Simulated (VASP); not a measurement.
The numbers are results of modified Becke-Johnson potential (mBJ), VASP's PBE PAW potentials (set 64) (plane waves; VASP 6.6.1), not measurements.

A VASP calculation is set up with these files.

**KPOINTS**
```
Regular mesh
0
Gamma
  4 6 6
0 0 0
```

File KPOINTS_OPT:
```
k-points along high-symmetry lines
15
Line-mode
Reciprocal
  0.000000   0.000000   0.000000 ! GAMMA
  0.500000   0.500000   0.000000 ! S

  0.000000   0.000000   0.000000 ! GAMMA
  0.000000   0.000000   0.500000 ! Z

  0.000000   0.000000   0.000000 ! GAMMA
  0.500000   0.000000   0.000000 ! X

  0.000000   0.000000   0.000000 ! GAMMA
  0.000000   0.500000   0.000000 ! Y

  0.000000   0.000000   0.000000 ! GAMMA
  0.500000   0.000000   0.500000 ! U

  0.000000   0.000000   0.000000 ! GAMMA
  0.000000   0.500000   0.500000 ! T

  0.500000   0.500000   0.000000 ! S
  0.500000   0.500000   0.500000 ! R

  0.000000   0.000000   0.500000 ! Z
  0.500000   0.500000   0.500000 ! R
```

### POSCAR
```
Ge
1
    5.7197878834     0.0000000000     0.0000000000
    0.0000000000     4.0321531400     0.0000000000
    0.0000000000     0.0000000000     4.0025602275
Ge
4
Direct
  0.9994140973   0.0000000000   0.0000000000
  0.2505859027   0.0000000000   0.5000000000
  0.4994140973   0.5000000000   0.5000000000
  0.7505859027   0.5000000000   0.0000000000
```

**INCAR**
```
! general
SYSTEM  = Ge
PREC    = Accurate
ENCUT   = 400
LREAL   = .FALSE.
LASPH   = .TRUE.

! electronic loop
EDIFF   = 1E-6
NELM    = 200
ALGO    = Normal
LMAXMIX = 4
LMIXTAU = .TRUE.

! smearing
ISMEAR  = 0
SIGMA   = 0.05

! functional
METAGGA = MBJ

! ions
ISIF    = 0

! output
LWAVE   = .FALSE.
LCHARG  = .FALSE.
LORBIT  = 11
```

POTCAR, in this order: Ge_d (PBE.64 set). Program: vasp_std. Read from the step before: WAVECAR.

The resulting files:

OUTCAR:
```
 ion  position               nearest neighbor table
   1  0.999  0.000  0.000-   2 2.46   2 2.46   4 2.47   4 2.47
   2  0.251  0.000  0.500-   1 2.46   1 2.46   3 2.47   3 2.47
   3  0.499  0.500  0.500-   4 2.46   4 2.46   2 2.47   2 2.47
   4  0.751  0.500  0.000-   3 2.46   3 2.46   1 2.47   1 2.47
  LATTYP: Found a simple orthorhombic cell.
 ALAT       =     4.0025602275
 B/A-ratio  =     1.0073934959
 C/A-ratio  =     1.4290323089
 Subroutine PRICEL returns following result:
  LATTYP: Found a body centered orthorhombic cell.
 ALAT       =     4.0025602275
 B/A-ratio  =     1.0073934959
 C/A-ratio  =     1.4290323089
 Subroutine GETGRP returns: Found  8 space group operations
The static configuration has the point symmetry C_2v.
 The point group associated with its full space group is D_2h.
The dynamic configuration has the point symmetry C_2v.
 Subroutine INISYM returns: Found  8 space group operations
 Subroutine IBZKPT returns following result:
 Found     48 irreducible k-points:

 Following reciprocal coordinates:
            Coordinates               Weight
  0.000000  0.000000  0.000000      1.000000
  0.250000  0.000000  0.000000      2.000000
  0.500000  0.000000  0.000000      1.000000
  0.000000  0.166667  0.000000      2.000000
  0.250000  0.166667  0.000000      4.000000
  0.500000  0.166667  0.000000      2.000000
  0.000000  0.333333  0.000000      2.000000
  0.250000  0.333333  0.000000      4.000000
  0.500000  0.333333  0.000000      2.000000
  0.000000  0.500000  0.000000      1.000000
  0.250000  0.500000  0.000000      2.000000
  0.500000  0.500000  0.000000      1.000000
  0.000000  0.000000  0.166667      2.000000
  0.250000  0.000000  0.166667      4.000000
  0.500000  0.000000  0.166667      2.000000
  0.000000  0.166667  0.166667      4.000000
...
```

### OSZICAR
```
       N       E                     dE             d eps       ncg     rms          rms(c)
DAV:   1     0.436750193252E+03    0.43675E+03   -0.68805E+00  3976   0.303E+01    0.251E+00
DAV:   2     0.436646008334E+03   -0.10418E+00   -0.27851E+00  3215   0.106E+01    0.199E+00
DAV:   3     0.437577605151E+03    0.93160E+00   -0.17869E-01  3845   0.409E+00    0.118E+00
DAV:   4     0.438745550283E+03    0.11679E+01   -0.34663E-01  3363   0.370E+00    0.336E-01
DAV:   5     0.438823548159E+03    0.77998E-01   -0.15889E-01  3305   0.323E+00    0.238E-01
DAV:   6     0.439038869055E+03    0.21532E+00   -0.12199E-02  3348   0.551E-01    0.815E-02
DAV:   7     0.439120706724E+03    0.81838E-01   -0.63189E-03  3370   0.408E-01    0.472E-02
DAV:   8     0.439151387217E+03    0.30680E-01   -0.34086E-03  3627   0.257E-01    0.290E-02
DAV:   9     0.439156248161E+03    0.48609E-02   -0.38625E-04  3920   0.235E-01    0.156E-02
DAV:  10     0.439168285846E+03    0.12038E-01   -0.15843E-04  3253   0.535E-02    0.605E-03
DAV:  11     0.439169820850E+03    0.15350E-02   -0.45335E-05  3135   0.476E-02    0.400E-03
DAV:  12     0.439170810743E+03    0.98989E-03   -0.61726E-06  2756   0.131E-02    0.274E-03
DAV:  13     0.439171756497E+03    0.94575E-03   -0.13764E-06  2366   0.115E-02    0.161E-03
DAV:  14     0.439170305832E+03   -0.14507E-02   -0.78817E-07  2014   0.454E-03    0.688E-04
DAV:  15     0.439170379164E+03    0.73333E-04   -0.17848E-07  1714   0.490E-03    0.710E-04
DAV:  16     0.439169882025E+03   -0.49714E-03   -0.65232E-08  1678   0.166E-03    0.341E-04
DAV:  17     0.439169675693E+03   -0.20633E-03   -0.21844E-08  1663   0.116E-03    0.262E-04
DAV:  18     0.439169338006E+03   -0.33769E-03   -0.15027E-08  1660   0.809E-04    0.468E-05
DAV:  19     0.439169319686E+03   -0.18320E-04   -0.73376E-09  1662   0.732E-04    0.631E-05
DAV:  20     0.439169297975E+03   -0.21711E-04   -0.19194E-09  1660   0.365E-04    0.510E-05
DAV:  21     0.439169295548E+03   -0.24275E-05   -0.71980E-10  1661   0.206E-04    0.566E-05
DAV:  22     0.439169291343E+03   -0.42046E-05   -0.34485E-10  1659   0.157E-04    0.549E-05
DAV:  23     0.439169237744E+03   -0.53599E-04   -0.28632E-10  1659   0.124E-04    0.155E-05
DAV:  24     0.439169207994E+03   -0.29751E-04   -0.16804E-10  1659   0.639E-05    0.182E-05
DAV:  25     0.439169215013E+03    0.70195E-05   -0.44940E-11  1659   0.461E-05    0.128E-05
DAV:  26     0.439169215772E+03    0.75857E-06   -0.13156E-11  1659   0.293E-05
   1 F= 0.43916922E+03 E0= 0.43916922E+03  d E =-.562610E-14
       N       E                     dE             ncg
       N       E                     dE             ncg
       N       E                     dE             ncg
```

**OUTCAR**
```
------------------------ aborting loop because EDIFF is reached ----------------------------------------
  volume of cell :       92.31
      direct lattice vectors                 reciprocal lattice vectors
     5.719787883  0.000000000  0.000000000     0.174831658  0.000000000  0.000000000
     0.000000000  4.032153140  0.000000000     0.000000000  0.248006453  0.000000000
     0.000000000  0.000000000  4.002560228     0.000000000  0.000000000  0.249840088
 POSITION                                       TOTAL-FORCE (eV/Angst)
 -----------------------------------------------------------------------------------
      5.71644      0.00000      0.00000         0.097556     -0.000000      0.000000
      1.43330      0.00000      2.00128        -0.097556      0.000000     -0.000000
      2.85654      2.01608      2.00128         0.097556     -0.000000      0.000000
      4.29319      2.01608      0.00000        -0.097556      0.000000     -0.000000
 -----------------------------------------------------------------------------------
    total drift:                               -0.000000      0.000000      0.000000
  FREE ENERGIE OF THE ION-ELECTRON SYSTEM (eV)
  ---------------------------------------------------
  free  energy   TOTEN  =       439.1692157717 eV

  energy  without entropy=      439.1692157717  energy(sigma->0) =      439.16921577

     CMBJ =    1.0000

     CMBJA=   -0.0120

     CMBJB=    1.0230

     CMBJE=    0.5000

    CMBJ =    1.2148

 total charge

# of ion       s       p       d       tot
------------------------------------------
    1        0.996   1.234  10.018  12.248
    2        0.996   1.234  10.018  12.248
    3        0.996   1.234  10.018  12.248
    4        0.996   1.234  10.018  12.248
--------------------------------------------------
tot          3.982   4.936  40.074  48.992
```
(Selected blocks of OUTCAR.)

File OUTCAR:
```
 val. band max:        4.8954565215   @ k =   0.0000   0.0000   0.0000

 cond. band min:       5.4283359171   @ k =   0.0000   0.0000   0.0000


 Fermi energy:         5.1819930960

 k-point     1 :       0.0000    0.0000    0.0000
  band No.  band energies     occupation
      1     -20.2727      2.00000
      2     -20.2692      2.00000
      3     -20.2416      2.00000
      4     -20.2363      2.00000
      5     -20.2352      2.00000
      6     -20.1759      2.00000
      7     -20.1753      2.00000
      8     -20.1743      2.00000
      9     -20.1713      2.00000
     10     -20.0678      2.00000
     11     -20.0677      2.00000
     12     -20.0274      2.00000
     13     -20.0231      2.00000
     14     -20.0043      2.00000
     15     -20.0022      2.00000
     16     -19.9994      2.00000
     17     -19.9694      2.00000
     18     -19.9686      2.00000
     19     -19.9536      2.00000
     20     -19.9508      2.00000
     21      -7.6192      2.00000
     22      -3.8212      2.00000
     23      -3.7958      2.00000
     24       1.9042      2.00000
     25       1.9959      2.00000
     26       4.8050      2.00000
     27       4.8168      2.00000
     28       4.8955      2.00000
     29       5.4283      0.00000
     30       6.0828      0.00000
     31       6.2020      0.00000
     32       7.6137      0.00000
     33       7.6740      0.00000

 k-point     2 :       0.2500    0.0000    0.0000
  band No.  band energies     occupation
      1     -20.2687      2.00000
      2     -20.2650      2.00000
      3     -20.2468      2.00000
      4     -20.2419      2.00000
      5     -20.2372      2.00000
      6     -20.2118      2.00000
      7     -20.1632      2.00000
      8     -20.1572      2.00000
      9     -20.1276      2.00000
     10     -20.1068      2.00000
     11     -20.0715      2.00000
     12     -20.0293      2.00000
     13     -20.0277      2.00000
     14     -19.9962      2.00000
     15     -19.9917      2.00000
...
```

mBJ is a potential without an energy functional, so only the levels count.

The compound is Ge in the diamond structure. This four-atom cell is slightly strained, from cubic to orthorhombic (Imma), and the k-point labels refer to its own folded zone.
